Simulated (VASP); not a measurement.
# Li2CaP2 (P1) in VASP: further runs

Runs on Li2CaP2. Level: PBE. Tasks: single point, molecular dynamics.

Everything below comes from runs of VASP 6.6.1. Logs are shortened: lines on timing, memory, paths and dates and some standing lists are left out, and cuts for length are marked.

### 1 The structure

The typed cell holds 10 atoms: a = 3.693 Å, b = 3.651 Å, c = 16.256 Å, α = 90.08°, β = 90.74°, γ = 61.49°.

The cell was built by a generator and needn't be a form met in nature.

### 2 Single point, PBE

Input file INCAR:

```
ALGO = Normal
EDIFF = 1E-6
ENCUT = 520
GGA = PE
ISIF = 2
ISMEAR = 1
LASPH = True
LCHARG = True
LELF = True
LREAL = False
LVHAR = True
LWAVE = False
NBANDS = 37
NELM = 60
PREC = Accurate
SIGMA = 0.15
```

Input file KPOINTS:

```
k-points
0
Gamma
  5 5 1
```

Input file POSCAR:

```
Li2CaP2
1.0
    1.8978950000      3.1677510000     -0.0240900000
   -1.8565020000      3.1438530000     -0.0027220000
   -0.0924850000     -0.0669990000     16.2555860000
Ca Li P
2 4 4
Direct
    0.0239985727      0.9794430590      0.4965969956
    0.9834054537      0.0188965125      0.0051562997
    0.6425020806      0.6941127576      0.3414690341
    0.2802852314      0.3283942519      0.8343120919
    0.5797619363      0.7155978559      0.1789417695
    0.3088388640      0.3883850830      0.6647894522
    0.3089709909      0.3728905152      0.3931719914
    0.6416336433      0.6721493976      0.8965733099
    0.2863030811      0.3157380629      0.1046422738
    0.6336911587      0.6969984660      0.5943151388
```

Potentials or basis: VASP PAW PBE potentials, release 64 (Ca_sv, Li_sv, P).

On the command line:

```
> cat potpaw_PBE.64/Ca_sv/POTCAR potpaw_PBE.64/Li_sv/POTCAR potpaw_PBE.64/P/POTCAR > POTCAR
> mpirun -np 1 vasp_std > vasp.out
```

OUTCAR:

```text
EDIFF = 1E-6
   ENCUT = 520
   GGA = PE
   ISIF = 2
   ISMEAR = 1
   LASPH = True
   LREAL = False
   NELM = 60
   PREC = Accurate

 ion  position               nearest neighbor table
   1  0.024  0.979  0.497-  10 2.52   7 2.58  10 2.67   7 2.74  10 2.81   7 2.85
   2  0.983  0.019  0.005-   9 2.48   8 2.73   9 2.77   8 2.79   8 2.79   9 2.80
   3  0.643  0.694  0.341-   7 2.24   7 2.31   7 2.34
   4  0.280  0.328  0.834-   8 2.32   8 2.34   8 2.44
   5  0.580  0.716  0.179-   9 2.27   9 2.50   9 2.62
   6  0.309  0.388  0.665-  10 2.31  10 2.46  10 2.50
   7  0.309  0.373  0.393-   3 2.24   3 2.31   3 2.34   1 2.58   1 2.74   1 2.85
   8  0.642  0.672  0.897-   4 2.32   4 2.34   4 2.44   2 2.73   2 2.79   2 2.79
   9  0.286  0.316  0.105-   5 2.27   2 2.48   5 2.50   5 2.62   2 2.77   2 2.80
  10  0.634  0.697  0.594-   6 2.31   6 2.46   6 2.50   1 2.52   1 2.67   1 2.81

  LATTYP: Found a triclinic cell.
 ALAT       =     3.6928623258
 B/A-ratio  =     0.9886868992
 C/A-ratio  =     4.4020019502
 COS(alpha) =     0.0014015391
 COS(beta)  =     0.0129825997
 COS(gamma) =     0.4773111129

  Lattice vectors:

 A1 = (  -1.8978950000,  -3.1677510000,   0.0240900000)
 A2 = (   1.8565020000,  -3.1438530000,   0.0027220000)
 A3 = (  -0.0924850000,  -0.0669990000,  16.2555860000)

Analysis of symmetry for initial positions (statically):
=====================================================================
 Subroutine PRICEL returns:
 Original cell was already a primitive cell.

 Routine SETGRP: Setting up the symmetry group for a
 triclinic supercell.

 Subroutine GETGRP returns: Found  1 space group operations
 (whereof  1 operations were pure point group operations)
 out of a pool of  2 trial point group operations.

The static configuration has the point symmetry C_1 .

Analysis of symmetry for dynamics (positions and initial velocities):
=====================================================================
 Subroutine PRICEL returns:
 Original cell was already a primitive cell.

 Routine SETGRP: Setting up the symmetry group for a
 triclinic supercell.

 Subroutine GETGRP returns: Found  1 space group operations
 (whereof  1 operations were pure point group operations)
 out of a pool of  2 trial point group operations.

The dynamic configuration has the point symmetry C_1 .

 Subroutine INISYM returns: Found  1 space group operations
 (whereof  1 operations are pure point group operations),
 and found     1 'primitive' translations

----------------------------------------------------------------------------------------

                                     Primitive cell

  volume of cell :     192.5808

  direct lattice vectors                    reciprocal lattice vectors
     1.897895000  3.167751000 -0.024090000     0.265369133  0.156707134  0.002155683
    -1.856502000  3.143853000 -0.002722000    -0.267378909  0.160188207 -0.000861002
    -0.092485000 -0.066999000 16.255586000     0.000348492  0.000259056  0.061520365

  length of vectors
     3.692862326  3.651084602 16.255987160     0.308192390  0.311692933  0.061521898

  position of ions in fractional coordinates (direct lattice)
     0.023998573  0.979443059  0.496596996
     0.983405454  0.018896512  0.005156300
     0.642502081  0.694112758  0.341469034
     0.280285231  0.328394252  0.834312092
     0.579761936  0.715597856  0.178941769
     0.308838864  0.388385083  0.664789452
     0.308970991  0.372890515  0.393171991
     0.641633643  0.672149398  0.896573310
     0.286303081  0.315738063  0.104642274
     0.633691159  0.696998466  0.594315139

  ion indices of the primitive-cell ions
   primitive index   ion index
                 1           1
                 2           2
                 3           3
                 4           4
                 5           5
                 6           6
                 7           7
                 8           8
                 9           9
                10          10

----------------------------------------------------------------------------------------

 KPOINTS: k-points

Automatic generation of k-mesh.
 Grid dimensions read from file:
 generate k-points for:    5    5    1

 Generating k-lattice:

  Cartesian coordinates                     Fractional coordinates (reciprocal lattice)
     0.053073827  0.031341427  0.000431137     0.200000000  0.000000000 -0.000000000
    -0.053475782  0.032037641 -0.000172200    -0.000000000  0.200000000  0.000000000
     0.000348492  0.000259056  0.061520365     0.000000000  0.000000000  1.000000000

  Length of vectors
     0.061638478  0.062338587  0.061521898

  Shift w.r.t. Gamma in fractional coordinates (k-lattice)
     0.000000000  0.000000000  0.000000000

 Subroutine IBZKPT returns following result:
 ===========================================

 Found     13 irreducible k-points:

 Following reciprocal coordinates:
            Coordinates               Weight
  0.000000  0.000000  0.000000      1.000000
  0.200000 -0.000000 -0.000000      2.000000
  0.400000  0.000000  0.000000      2.000000
  0.000000  0.200000  0.000000      2.000000
  0.200000  0.200000 -0.000000      2.000000
  0.400000  0.200000  0.000000      2.000000
 -0.400000  0.200000 -0.000000      2.000000
 -0.200000  0.200000  0.000000      2.000000
  0.000000  0.400000 -0.000000      2.000000
  0.200000  0.400000 -0.000000      2.000000
  0.400000  0.400000 -0.000000      2.000000
 -0.400000  0.400000 -0.000000      2.000000
 -0.200000  0.400000 -0.000000      2.000000
   k-points           NKPTS =     13   k-points in BZ     NKDIM =     13   number of bands    NBANDS=     37
   number of dos      NEDOS =    301   number of ions     NIONS =     10
   total plane-waves  NPLWV =  98784
   dimension x,y,z NGX =    28 NGY =   28 NGZ =  126
   dimension x,y,z NGXF=    56 NGYF=   56 NGZF=  252
   ions per type =               2   4   4
   NGX,Y,Z   is equivalent  to a cutoff of  12.61, 12.75, 12.89 a.u.
   NGXF,Y,Z  is equivalent  to a cutoff of  25.21, 25.50, 25.77 a.u.
 SYSTEM =  unknown system
   PREC   = accura    normal or accurate (medium, high low for compatibility)
   ISTART =      0    job   : 0-new  1-cont  2-samecut
   ICHARG =      2    charge: 1-file 2-atom 10-const
   ISPIN  =      1    spin polarized calculation?
   LNONCOLLINEAR =      F non collinear calculations
   LSORBIT =      F    spin-orbit coupling
   LASPH  =      T    aspherical Exc in radial PAW
   ENCUT  =  520.0 eV  38.22 Ry    6.18 a.u.   6.87  6.79 30.23*2*pi/ulx,y,z
   NELM   =     60;   NELMIN=  2; NELMDL= -5     # of ELM steps
   EDIFF  = 0.1E-05   stopping-criterion for ELM
   LREAL  =      F    real-space projection
   EDIFFG = 0.1E-04   stopping-criterion for IOM
   NSW    =      0    number of steps for IOM
   IBRION =     -1    ionic relax: 0-MD 1-quasi-New 2-CG
   NFREE  =      0    steps in history (QN), initial steepest desc. (CG)
   ISIF   =      2    stress and relaxation
   ISYM   =      2    0-nonsym 1-usesym 2-fastsym
   POTIM  = 0.5000    time-step for ionic-motion
   TEBEG  =    0.0;   TEEND  =   0.0 temperature during run
   PSTRESS=    0.0 pullay stress
   NELECT =      52.0000    total number of electrons
   NUPDOWN=      -1.0000    fix difference up-down
   EMIN   =  10.00;   EMAX   =-10.00  energy-range for DOS
   EFERMI =   0.00;   METHOD = LEGACY
   ISMEAR =     1;   SIGMA  =   0.15  broadening in eV -4-tet -1-fermi 0-gaus
   EFERMI_NEDOS =   21; number of points for ismear=-14 and -15
   IALGO  =     38    algorithm
   IMIX   =      4    mixing-type and parameters
     AMIX     =   0.40;   BMIX     =  1.00
     AMIX_MAG =   1.60;   BMIX_MAG =  1.00
  volume/ion in A,a.u.               =      19.26       129.96
  Fermi-wavevector in a.u.,A,eV,Ry     =   1.058128  1.999572 15.233564  1.119635
  Thomas-Fermi vector in A             =   2.193426
   LORBIT       =      0    0 simple, 1 ext, 2 COOP (PROOUT), +10 PAW based schemes
   GGA     = PE    functional components
   LHFCALC =     F    Hartree Fock is set to
   AEXX    =    0.0000 exact exchange contribution
   IVDW    =     0    specifies the selected vdW correction
   LEPSILON=     F    determine dielectric tensor
   LRPA    =     F    only Hartree local field effects (RPA)
 non-spin polarized calculation
 Methfessel and Paxton  Order N= 1 SIGMA  =   0.15
  energy-cutoff  :      520.00
  volume of cell :      192.58
 maximum number of plane-waves:      5217
   NGX = 13   NGY = 13   NGZ = 61

 number of electron      52.0000000 magnetization

 Free energy of the ion-electron system (eV)
  ---------------------------------------------------
  ext. energy  EPLUGINS =         0.00000000
  ---------------------------------------------------
  free energy    TOTEN  =       -35.17411695 eV

  energy without entropy =      -35.17095797  energy(sigma->0) =      -35.17306396

 E-fermi :   2.6185     XC(G=0):  -8.7500

 val. band max:        2.6114052608   @ k =   0.4000   0.2000   0.0000
 cond. band min:       2.6335505015   @ k =   0.2000   0.2000  -0.0000
 fundamental gap:      0.0221452407
 Fermi energy:         2.6185243374

 k-point     1 :       0.0000    0.0000    0.0000
  band No.  band energies     occupation
      1     -42.8879      2.00000
      2     -42.7959      2.00000
      3     -42.6099      2.00000
      4     -42.3370      2.00000
      5     -36.1604      2.00000
      6     -35.9432      2.00000
[... 29 lines left out ...]
     36       7.7798      0.00000
     37       8.1433      0.00000

 k-point     2 :       0.2000   -0.0000   -0.0000
  band No.  band energies     occupation
      1     -42.8875      2.00000
      2     -42.7954      2.00000
      3     -42.6094      2.00000
      4     -42.3365      2.00000
      5     -36.1524      2.00000
      6     -35.9348      2.00000
[... 432 lines left out ...]
 k-point    13 :      -0.2000    0.4000   -0.0000
  band No.  band energies     occupation
      1     -42.8864      2.00000
      2     -42.7943      2.00000
      3     -42.6081      2.00000
      4     -42.3351      2.00000
      5     -36.1332      2.00000
      6     -35.9150      2.00000
[... 29 lines left out ...]
     36       8.4338      0.00000
     37       8.9864      0.00000

------------------------ aborting loop because EDIFF is reached ----------------------------------------

  FORCE on cell =-STRESS in cart. coord.  units (eV):
  Direction    XX          YY          ZZ          XY          YZ          ZX
  --------------------------------------------------------------------------------------
  -------------------------------------------------------------------------------------
  Total        9.6960022     10.8340055     13.8667011     -0.2112977      1.0621408      1.4864461
  in kB       80.6659739     90.1336020    115.3641396     -1.7578931      8.8364895     12.3665010
  external PRESSURE =      95.3879051 kB  Pullay stress =       0.0000000 kB

 VOLUME and BASIS-vectors are now :
 -----------------------------------------------------------------------------
  energy-cutoff  :      520.00
  volume of cell :      192.58
      direct lattice vectors                 reciprocal lattice vectors
     1.897895000  3.167751000 -0.024090000     0.265369133  0.156707134  0.002155683
    -1.856502000  3.143853000 -0.002722000    -0.267378909  0.160188207 -0.000861002
    -0.092485000 -0.066999000 16.255586000     0.000348492  0.000259056  0.061520365

 POSITION                                       TOTAL-FORCE (eV/Angst)
 -----------------------------------------------------------------------------------
     -1.81872      3.12197      8.06923        -1.600653      0.021117     -0.449837
      1.83084      3.17425      0.06008         0.049820     -1.351949     -1.041947
     -0.10080      4.19460      5.53341        -0.028681      0.373317     -0.409663
     -0.15487      1.86440     13.55459         0.049614      0.161647     -0.153492
     -0.24473      4.07429      2.89289         0.592992     -0.258274     -0.031129
     -0.19638      2.15481     10.79804         0.053881     -0.338603      0.017953
     -0.14224      2.12471      6.38278         0.782745     -0.502662     -1.024754
     -0.11301      4.08561     14.55704        -0.185960     -0.126560     -0.748228
     -0.05247      1.89256      1.69327        -0.536621      1.456151      1.915970
     -0.14627      4.15882      9.64378         0.822863      0.565817      1.925127
 -----------------------------------------------------------------------------------
    total drift:                               -0.000388      0.000167     -0.000904

  FREE ENERGIE OF THE ION-ELECTRON SYSTEM (eV)
  ---------------------------------------------------
  free  energy   TOTEN  =       -35.1741169550 eV

  energy  without entropy=      -35.1709579745  energy(sigma->0) =      -35.17306396
```

Wall time 1.9 min (1 thread of Intel Xeon Platinum 8559C (Emerald Rapids), shared host); peak memory 0.33 GiB.

What came out:

| Quantity | Value |
| --- | --- |
| Free energy | -35.1741 eV |
| Largest force | 2.466 eV/Å |
| Band gap on the k mesh | none (metal or under the smearing width) |

Forces in eV/Å, atoms in the order of the input:
```
Ca  -1.601  0.021 -0.450
Ca   0.050 -1.352 -1.042
Li  -0.029  0.373 -0.410
Li   0.050  0.162 -0.153
Li   0.593 -0.258 -0.031
Li   0.054 -0.339  0.018
P    0.783 -0.503 -1.025
P   -0.186 -0.127 -0.748
P   -0.537  1.456  1.916
P    0.823  0.566  1.925
```

Caveat: the k mesh is coarse (spacing up to 0.39 Å⁻¹), so the values aren't converged; the cutoff is under 1.25 times the usual one of these potentials, so pressure, stress and relaxed cells hold a basis-set (Pulay) error; forces of over 1 eV/Å show positions far from the minimum, so gaps and moduli don't describe the material at rest.

[end of part 1 of 2]
